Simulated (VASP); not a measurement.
Calculation: PBE GGA, VASP's PBE PAW potentials (set 64) (plane waves; VASP).

VASP ran on this input.

KPOINTS:
```
Automatic mesh
0
Gamma
1 1 1
0 0 0
```

### POSCAR
```
Cd31Te32
1.0
 13.2498873629   0.0000000000   0.0000000000
  0.0000000000  13.2498873629   0.0000000000
  0.0000000000   0.0000000000  13.2498873629
Cd Te
31 32
Cart
  6.6249436814   0.0000000000   0.0000000000
  9.9374155222   3.3124718407   0.0000000000
  9.9374155222   0.0000000000   3.3124718407
  0.0000000000   0.0000000000   0.0000000000
  3.3124718407   3.3124718407   0.0000000000
  6.6249436814   6.6249436814   0.0000000000
  9.9374155222   9.9374155222   0.0000000000
  3.3124718407   0.0000000000   3.3124718407
  6.6249436814   3.3124718407   3.3124718407
  9.9374155222   6.6249436814   3.3124718407
  6.6249436814   0.0000000000   6.6249436814
  9.9374155222   3.3124718407   6.6249436814
  9.9374155222   0.0000000000   9.9374155222
  0.0000000000   6.6249436814   0.0000000000
  3.3124718407   9.9374155222   0.0000000000
  0.0000000000   3.3124718407   3.3124718407
  3.3124718407   6.6249436814   3.3124718407
  6.6249436814   9.9374155222   3.3124718407
  0.0000000000   0.0000000000   6.6249436814
  3.3124718407   3.3124718407   6.6249436814
  9.9374155222   9.9374155222   6.6249436814
  3.3124718407   0.0000000000   9.9374155222
  6.6249436814   3.3124718407   9.9374155222
  9.9374155222   6.6249436814   9.9374155222
  0.0000000000   9.9374155222   3.3124718407
  0.0000000000   6.6249436814   6.6249436814
  3.3124718407   9.9374155222   6.6249436814
  0.0000000000   3.3124718407   9.9374155222
  3.3124718407   6.6249436814   9.9374155222
  6.6249436814   9.9374155222   9.9374155222
  0.0000000000   9.9374155222   9.9374155222
  8.2811796018   1.6562359204   1.6562359204
 11.5936514425   4.9687077611   1.6562359204
 11.5936514425   1.6562359204   4.9687077611
  1.6562359204   1.6562359204   1.6562359204
  4.9687077611   4.9687077611   1.6562359204
  8.2811796018   8.2811796018   1.6562359204
 11.5936514425  11.5936514425   1.6562359204
  4.9687077611   1.6562359204   4.9687077611
  8.2859495613   5.0164868549   5.0093319157
 11.5936514425   8.2811796018   4.9687077611
  8.2811796018   1.6562359204   8.2811796018
 11.5936514425   4.9687077611   8.2811796018
 11.5936514425   1.6562359204  11.5936514425
  1.6562359204   8.2811796018   1.6562359204
  4.9687077611  11.5936514425   1.6562359204
  1.6562359204   4.9687077611   4.9687077611
  4.9795196692   8.3006966859   4.9728284761
  8.2811796018  11.5936514425   4.9687077611
  1.6562359204   1.6562359204   8.2811796018
  4.9811229055   5.0165928540   8.2981129579
  8.2757471480   8.2530103413   8.3206112666
 11.5936514425  11.5936514425   8.2811796018
  4.9687077611   1.6562359204  11.5936514425
  8.2811796018   4.9687077611  11.5936514425
 11.5936514425   8.2811796018  11.5936514425
  1.6562359204  11.5936514425   4.9687077611
  1.6562359204   8.2811796018   8.2811796018
  4.9687077611  11.5936514425   8.2811796018
  1.6562359204   4.9687077611  11.5936514425
  4.9687077611   8.2811796018  11.5936514425
  8.2811796018  11.5936514425  11.5936514425
  1.6562359204  11.5936514425  11.5936514425
```

INCAR:
```
! general
SYSTEM  = Cd31Te32
PREC    = Normal
ENCUT   = 400
LREAL   = Auto
LASPH   = .TRUE.
ISYM    = 0
NELECT  = 566.0

! electronic loop
EDIFF   = 1E-5
NELM    = 100
NELMIN  = 4
ALGO    = Fast
LMAXMIX = 4

! smearing
ISMEAR  = 0
SIGMA   = 0.05

! functional
GGA     = PE

! spin
ISPIN   = 2
MAGMOM  = 63*0.0317
NUPDOWN = 2

! ions
IBRION  = 2
NSW     = 60
ISIF    = 2
EDIFFG  = -0.03

! output
LWAVE   = .TRUE.
LCHARG  = .FALSE.
LORBIT  = 10
```

POTCAR, in this order: Cd Te (PBE.64 set). Program: vasp_gam.

The resulting files:

### OSZICAR
```
...
RMM:   3    -0.144502191167E+03   -0.14368E-04   -0.16588E-04  1263   0.219E-02    0.116E-02
RMM:   4    -0.144502191206E+03   -0.38861E-07   -0.23969E-05   871   0.825E-03
   7 F= -.14450219E+03 E0= -.14448294E+03  d E =-.151210E+00  mag=     2.0000
       N       E                     dE             d eps       ncg     rms          rms(c)
DAV:   1    -0.144519221780E+03   -0.17031E-01   -0.11953E+01  1392   0.523E+00    0.587E-01
RMM:   2    -0.144526308456E+03   -0.70867E-02   -0.83751E-02  1360   0.478E-01    0.185E-01
RMM:   3    -0.144527322372E+03   -0.10139E-02   -0.11393E-02  1360   0.181E-01    0.167E-01
RMM:   4    -0.144527360924E+03   -0.38551E-04   -0.18678E-03  1374   0.696E-02    0.136E-01
RMM:   5    -0.144527330585E+03    0.30339E-04   -0.39066E-04  1351   0.324E-02    0.628E-02
RMM:   6    -0.144527340288E+03   -0.97033E-05   -0.12930E-04  1238   0.168E-02    0.232E-02
RMM:   7    -0.144527335888E+03    0.43998E-05   -0.27851E-05   920   0.754E-03
   8 F= -.14452734E+03 E0= -.14450809E+03  d E =-.251447E-01  mag=     2.0000
       N       E                     dE             d eps       ncg     rms          rms(c)
DAV:   1    -0.144491256955E+03    0.36083E-01   -0.10785E+02  1376   0.157E+01    0.175E+00
RMM:   2    -0.144556888064E+03   -0.65631E-01   -0.77122E-01  1360   0.147E+00    0.573E-01
RMM:   3    -0.144566061772E+03   -0.91737E-02   -0.10265E-01  1360   0.539E-01    0.512E-01
RMM:   4    -0.144566507248E+03   -0.44548E-03   -0.16878E-02  1377   0.208E-01    0.429E-01
RMM:   5    -0.144566191931E+03    0.31532E-03   -0.34829E-03  1360   0.966E-02    0.203E-01
RMM:   6    -0.144566294261E+03   -0.10233E-03   -0.13041E-03  1362   0.531E-02    0.763E-02
RMM:   7    -0.144566261339E+03    0.32922E-04   -0.23295E-04  1299   0.211E-02    0.412E-02
RMM:   8    -0.144566252601E+03    0.87385E-05   -0.16706E-04  1238   0.180E-02    0.225E-02
RMM:   9    -0.144566252865E+03   -0.26444E-06   -0.16723E-05   826   0.657E-03
   9 F= -.14456625E+03 E0= -.14454700E+03  d E =-.640617E-01  mag=     2.0000
       N       E                     dE             d eps       ncg     rms          rms(c)
DAV:   1    -0.144563225230E+03    0.30274E-02   -0.72485E+00  1472   0.403E+00    0.448E-01
RMM:   2    -0.144567496123E+03   -0.42709E-02   -0.50309E-02  1360   0.367E-01    0.146E-01
RMM:   3    -0.144568107016E+03   -0.61089E-03   -0.68249E-03  1360   0.139E-01    0.136E-01
RMM:   4    -0.144568127936E+03   -0.20920E-04   -0.11131E-03  1376   0.533E-02    0.109E-01
RMM:   5    -0.144568110659E+03    0.17277E-04   -0.23757E-04  1315   0.250E-02    0.487E-02
RMM:   6    -0.144568117258E+03   -0.65989E-05   -0.73531E-05  1154   0.126E-02
  10 F= -.14456812E+03 E0= -.14454886E+03  d E =-.659261E-01  mag=     2.0000
       N       E                     dE             d eps       ncg     rms          rms(c)
DAV:   1    -0.144580449010E+03   -0.12338E-01   -0.11804E+01  1392   0.542E+00    0.761E-01
RMM:   2    -0.144591735383E+03   -0.11286E-01   -0.13020E-01  1360   0.528E-01    0.253E-01
RMM:   3    -0.144593539072E+03   -0.18037E-02   -0.18213E-02  1368   0.202E-01    0.240E-01
RMM:   4    -0.144593624417E+03   -0.85345E-04   -0.21420E-03  1369   0.749E-02    0.207E-01
RMM:   5    -0.144593557714E+03    0.66702E-04   -0.59296E-04  1360   0.374E-02    0.885E-02
RMM:   6    -0.144593577953E+03   -0.20239E-04   -0.20723E-04  1326   0.200E-02    0.315E-02
RMM:   7    -0.144593570369E+03    0.75836E-05   -0.30968E-05   907   0.760E-03
  11 F= -.14459357E+03 E0= -.14457430E+03  d E =-.254531E-01  mag=     2.0000
       N       E                     dE             d eps       ncg     rms          rms(c)
DAV:   1    -0.144513064090E+03    0.80514E-01   -0.93497E+01  1376   0.153E+01    0.209E+00
RMM:   2    -0.144604546905E+03   -0.91483E-01   -0.10601E+00  1360   0.152E+00    0.700E-01
RMM:   3    -0.144619468179E+03   -0.14921E-01   -0.15043E-01  1373   0.568E-01    0.669E-01
RMM:   4    -0.144619960041E+03   -0.49186E-03   -0.15658E-02  1372   0.211E-01    0.558E-01
RMM:   5    -0.144619471650E+03    0.48839E-03   -0.39529E-03  1360   0.994E-02    0.289E-01
RMM:   6    -0.144619586195E+03   -0.11455E-03   -0.18232E-03  1370   0.593E-02    0.111E-01
RMM:   7    -0.144619565754E+03    0.20441E-04   -0.22315E-04  1248   0.211E-02    0.635E-02
RMM:   8    -0.144619550663E+03    0.15091E-04   -0.15844E-04  1276   0.164E-02    0.303E-02
RMM:   9    -0.144619553822E+03   -0.31590E-05   -0.22092E-05   867   0.728E-03
  12 F= -.14461955E+03 E0= -.14460028E+03  d E =-.514366E-01  mag=     2.0000
       N       E                     dE             d eps       ncg     rms          rms(c)
DAV:   1    -0.144618539408E+03    0.10113E-02   -0.13245E+00  1456   0.181E+00    0.279E-01
RMM:   2    -0.144619786523E+03   -0.12471E-02   -0.14562E-02  1360   0.177E-01    0.811E-02
RMM:   3    -0.144619990617E+03   -0.20409E-03   -0.20238E-03  1368   0.675E-02    0.775E-02
RMM:   4    -0.144620002476E+03   -0.11860E-04   -0.23367E-04  1355   0.250E-02    0.657E-02
RMM:   5    -0.144619998908E+03    0.35687E-05   -0.62199E-05  1032   0.123E-02
  13 F= -.14462000E+03 E0= -.14460072E+03  d E =-.518816E-01  mag=     2.0000
       N       E                     dE             d eps       ncg     rms          rms(c)
DAV:   1    -0.144620797983E+03   -0.79551E-03   -0.17368E+01  1376   0.665E+00    0.710E-01
RMM:   2    -0.144630213878E+03   -0.94159E-02   -0.11188E-01  1360   0.594E-01    0.194E-01
RMM:   3    -0.144631627231E+03   -0.14134E-02   -0.15540E-02  1360   0.224E-01    0.172E-01
RMM:   4    -0.144631683987E+03   -0.56756E-04   -0.24377E-03  1376   0.852E-02    0.145E-01
RMM:   5    -0.144631634347E+03    0.49641E-04   -0.51454E-04  1360   0.399E-02    0.633E-02
RMM:   6    -0.144631649262E+03   -0.14915E-04   -0.17018E-04  1360   0.208E-02    0.246E-02
RMM:   7    -0.144631642793E+03    0.64694E-05   -0.35722E-05   959   0.886E-03
  14 F= -.14463164E+03 E0= -.14461236E+03  d E =-.116439E-01  mag=     2.0000
       N       E                     dE             d eps       ncg     rms          rms(c)
DAV:   1    -0.144630679680E+03    0.96958E-03   -0.54216E+00  1440   0.371E+00    0.388E-01
RMM:   2    -0.144633629306E+03   -0.29496E-02   -0.34922E-02  1360   0.331E-01    0.110E-01
RMM:   3    -0.144634073796E+03   -0.44449E-03   -0.48643E-03  1360   0.125E-01    0.101E-01
RMM:   4    -0.144634089382E+03   -0.15586E-04   -0.76208E-04  1376   0.476E-02    0.830E-02
RMM:   5    -0.144634074768E+03    0.14614E-04   -0.16571E-04  1348   0.225E-02    0.352E-02
RMM:   6    -0.144634079909E+03   -0.51410E-05   -0.51903E-05  1072   0.115E-02
  15 F= -.14463408E+03 E0= -.14461480E+03  d E =-.140810E-01  mag=     2.0000
       N       E                     dE             d eps       ncg     rms          rms(c)
DAV:   1    -0.144633802250E+03    0.27252E-03   -0.82652E-01  1456   0.145E+00    0.153E-01
RMM:   2    -0.144634251483E+03   -0.44923E-03   -0.53847E-03  1360   0.130E-01    0.449E-02
RMM:   3    -0.144634320863E+03   -0.69379E-04   -0.75352E-04  1360   0.492E-02    0.412E-02
RMM:   4    -0.144634323298E+03   -0.24351E-05   -0.11595E-04  1359   0.187E-02    0.327E-02
RMM:   5    -0.144634321559E+03    0.17384E-05   -0.28121E-05   900   0.904E-03
  16 F= -.14463432E+03 E0= -.14461504E+03  d E =-.143227E-01  mag=     2.0000
       N       E                     dE             d eps       ncg     rms          rms(c)
DAV:   1    -0.144634335209E+03   -0.11911E-04   -0.38892E+00  1396   0.306E+00    0.463E-01
RMM:   2    -0.144637531591E+03   -0.31964E-02   -0.36958E-02  1360   0.315E-01    0.110E-01
RMM:   3    -0.144637994759E+03   -0.46317E-03   -0.49300E-03  1360   0.121E-01    0.102E-01
RMM:   4    -0.144638031201E+03   -0.36442E-04   -0.74701E-04  1368   0.469E-02    0.793E-02
RMM:   5    -0.144638033854E+03   -0.26533E-05   -0.19522E-04  1288   0.228E-02    0.286E-02
RMM:   6    -0.144638038637E+03   -0.47828E-05   -0.39986E-05   975   0.958E-03
  17 F= -.14463804E+03 E0= -.14461876E+03  d E =-.371708E-02  mag=     2.0000
```

**OUTCAR**
```
------------------------ aborting loop because EDIFF is reached ----------------------------------------
  FORCE on cell =-STRESS in cart. coord.  units (eV):
  Direction    XX          YY          ZZ          XY          YZ          ZX
  --------------------------------------------------------------------------------------
  Total       11.1272570     11.0864119     11.0635703      0.1245156      0.0273883      0.0822587
  in kB        7.6641173      7.6359844      7.6202518      0.0857625      0.0188643      0.0566573
  external PRESSURE =       7.6401178 kB  Pullay stress =       0.0000000 kB
  volume of cell :     2326.14
      direct lattice vectors                 reciprocal lattice vectors
    13.249887363  0.000000000  0.000000000     0.075472340  0.000000000  0.000000000
     0.000000000 13.249887363  0.000000000     0.000000000  0.075472340  0.000000000
     0.000000000  0.000000000 13.249887363     0.000000000  0.000000000  0.075472340
  FREE ENERGIE OF THE ION-ELECTRON SYSTEM (eV)
  ---------------------------------------------------
  free  energy   TOTEN  =      -144.6380386371 eV

  energy  without entropy=     -144.5994761681  energy(sigma->0) =     -144.61875740

 total charge

# of ion       s       p       d       tot
------------------------------------------
    1        0.465   0.283   9.530  10.278
    2        0.465   0.284   9.530  10.279
    3        0.465   0.284   9.530  10.278
    4        0.466   0.284   9.530  10.280
    5        0.465   0.284   9.530  10.279
    6        0.464   0.282   9.530  10.276
    7        0.465   0.283   9.530  10.278
    8        0.465   0.284   9.530  10.278
    9        0.466   0.280   9.529  10.275
   10        0.466   0.280   9.529  10.275
   11        0.465   0.283   9.530  10.277
   12        0.466   0.280   9.529  10.275
   13        0.465   0.283   9.530  10.278
   14        0.465   0.283   9.530  10.278
   15        0.465   0.283   9.530  10.278
   16        0.465   0.284   9.530  10.279
   17        0.466   0.281   9.529  10.276
   18        0.466   0.280   9.529  10.275
   19        0.465   0.283   9.530  10.278
   20        0.466   0.280   9.529  10.275
   21        0.466   0.280   9.529  10.275
   22        0.465   0.283   9.530  10.278
   23        0.466   0.280   9.529  10.275
   24        0.466   0.280   9.529  10.275
   25        0.465   0.284   9.530  10.278
   26        0.464   0.282   9.530  10.277
   27        0.466   0.279   9.529  10.274
   28        0.465   0.284   9.530  10.278
   29        0.466   0.279   9.529  10.274
   30        0.466   0.279   9.529  10.274
   31        0.465   0.283   9.530  10.278
   32        1.355   2.041   0.017   3.413
   33        1.355   2.041   0.017   3.413
   34        1.355   2.041   0.017   3.413
   35        1.356   2.044   0.017   3.416
   36        1.355   2.041   0.016   3.412
   37        1.356   2.040   0.016   3.412
   38        1.356   2.044   0.017   3.416
   39        1.355   2.040   0.016   3.412
   40        1.371   2.006   0.017   3.394
   41        1.356   2.040   0.016   3.412
   42        1.356   2.040   0.016   3.412
   43        1.356   2.040   0.016   3.411
   44        1.356   2.044   0.017   3.416
   45        1.355   2.041   0.017   3.413
   46        1.355   2.040   0.017   3.412
   47        1.355   2.040   0.016   3.412
   48        1.371   2.006   0.017   3.394
   49        1.356   2.040   0.016   3.411
   50        1.355   2.041   0.017   3.413
   51        1.371   2.006   0.017   3.394
   52        1.371   2.006   0.017   3.393
   53        1.355   2.041   0.017   3.413
   54        1.355   2.041   0.017   3.413
   55        1.356   2.040   0.016   3.411
   56        1.355   2.040   0.017   3.412
   57        1.355   2.040   0.017   3.412
   58        1.356   2.040   0.016   3.411
   59        1.356   2.040   0.016   3.411
   60        1.355   2.041   0.017   3.413
   61        1.356   2.040   0.016   3.411
   62        1.355   2.040   0.017   3.412
   63        1.356   2.044   0.017   3.416
--------------------------------------------------
tot         57.862  73.906 295.940 427.708

 magnetization (x)

# of ion       s       p       d       tot
------------------------------------------
    1        0.007   0.001   0.002   0.009
    2        0.010   0.001   0.001   0.012
    3        0.010   0.001   0.001   0.012
    4        0.013   0.001   0.001   0.015
    5        0.010   0.001   0.001   0.012
    6        0.012   0.001   0.001   0.014
    7        0.010   0.001   0.001   0.012
    8        0.010   0.001   0.001   0.012
    9        0.008   0.001   0.002   0.011
   10        0.008   0.001   0.002   0.011
   11        0.012   0.001   0.001   0.014
   12        0.008   0.001   0.002   0.011
   13        0.010   0.001   0.001   0.012
   14        0.007   0.001   0.002   0.009
   15        0.010   0.001   0.001   0.012
   16        0.010   0.001   0.001   0.012
   17        0.008   0.001   0.002   0.011
   18        0.008   0.001   0.002   0.011
...
```
(Selected blocks of OUTCAR.)

**CONTCAR**
```
Cd31Te32
   1.00000000000000
    13.2498873628999991    0.0000000000000000    0.0000000000000000
     0.0000000000000000   13.2498873628999991    0.0000000000000000
     0.0000000000000000    0.0000000000000000   13.2498873628999991
  Cd              Te
    31    32
Direct
     0.5001222697333122    0.0007603897398929    0.0003744986056065
     0.7490788318274565    0.2509013412956291    0.9990438861061622
     0.7489476955152813    0.9989155400567387    0.2513008203888787
     0.0001197155594688    0.0001182157692717    0.0002489669184877
     0.2511738463678432    0.2511298057044095    0.0013761068823421
     0.4999429611468341    0.5000915041734316    0.0003361154911786
     0.7489831651759549    0.7490388311563643    0.0010904512703537
     0.2512521549016371    0.0014624092995272    0.2513360434975290
     0.5068942033185289    0.2556149028649644    0.2556040398376914
     0.7447741017358354    0.4933408339119432    0.2553102527225635
     0.4999924382245139    0.0001087119760424    0.5001040215742524
     0.7448526039311097    0.2552348599966438    0.4933985457695615
     0.7487713208847681    0.0010593386269572    0.7489189463381795
     0.0000333791478693    0.4999637408528943    0.0003772340941377
     0.2510224479748157    0.7492761235820644    0.9989326987902623
     0.0013215913216659    0.2511391962509855    0.2511834252515180
     0.2550380433847738    0.5064938925433762    0.2550442432259231
     0.4932544473098913    0.7450090458834728    0.2550583770579695
     0.9998299742487369    0.0003072998629818    0.5002559031617243
     0.2552470295743883    0.2553339540225114    0.5068353489430242
     0.7449049398474848    0.7447662565273739    0.5067572947511041
     0.2511742425150412    0.9989903321387524    0.7489454874236742
     0.4931884131574706    0.2553791041928972    0.7447613887309085
     0.7450336985810767    0.5063870676865448    0.7451163491142708
     0.9989868798638243    0.7492116293093378    0.2511333549701065
     0.0000534989160752    0.5001461114822721    0.5000173867854660
     0.2551219847377669    0.7449502769195472    0.4932050762363706
     0.9989898599523159    0.2510332613439193    0.7491625623623684
     0.2550511813263357    0.4933319370741376    0.7449939411962124
     0.5068344268991107    0.7449547877119513    0.7451820359067685
     0.0010004031443567    0.7489790209208607    0.7490345002239903
     0.6252710007306667    0.1254654930256117    0.1255884229430182
     0.8747393283273401    0.3748188586727193    0.1253594399927762
     0.8747937126957830    0.1253735866306117    0.3749042154710532
     0.1251901772660675    0.1252350456075348    0.1252171449706290
     0.3753216113692081    0.3752188721605298    0.1270603365238736
     0.6248343226889488    0.6248567170332829    0.1270011904754911
     0.8748646228093412    0.8749867691485833    0.1251958629925388
     0.3755128782338196    0.1270801220029781    0.3755439152381928
     0.6154290678434639    0.3848657890635022    0.3848861430892707
     0.8733090287189625    0.6247553587666579    0.3752653598267145
     0.6246371356381606    0.1269873141011770    0.6247170160506360
     0.8733191423112222    0.3753015725544943    0.6247716631930558
     0.8748581579346774    0.1250525094515251    0.8749152901109115
     0.1252875281292029    0.6252283442462444    0.1252733944529953
     0.3748362347691879    0.8750722482574661    0.1252588293121430
     0.1269225264480063    0.3753316748607682    0.3753763478624730
     0.3842384801683247    0.6155213873393482    0.3842236344258552
     0.6245608163160381    0.8732131471774484    0.3754531467775628
     0.1252884070607352    0.1253490516632570    0.6251838263611605
     0.3845337818784548    0.3847232264525193    0.6153668652440126
     0.6157036300273793    0.6155599958226577    0.6157140994664538
     0.8747616214124979    0.8748304763270223    0.6251872172642042
     0.3749039038627935    0.1253983457079817    0.8748260866857611
     0.6246181193654414    0.3752112702784653    0.8734614146418000
     0.8747793509682739    0.6250602772550123    0.8748522625342515
     0.1251920717709243    0.8751059807063200    0.3749268333420875
     0.1268251925855693    0.6247808841198292    0.6247674340236362
     0.3754229891244580    0.8731966594339917    0.6247414805919939
     0.1252978503723828    0.3748650986331436    0.8749636686235328
     0.3753228459965633    0.6246782779706401    0.8733050966345450
     0.6250557535421665    0.8749978879113738    0.8750052400552930
     0.1250799594083942    0.8750150347396040    0.8748788171934879
```

The cell is charged, with a uniform compensating background. The supercell is sampled at Γ alone, which is coarse: total energies, pressure and levels can be off, energies of defects by several tenths of an eV.

The cell is a supercell with a defect, built from CdTe (zinc blende): vac_Cd, charge -2. NUPDOWN = 2 holds it in a triplet, with one electron raised from the filled defect and valence levels to the conduction band. This is an excited state: the ground state at this charge is a closed-shell singlet, so the energy and relaxed positions here aren't those of the ground state.
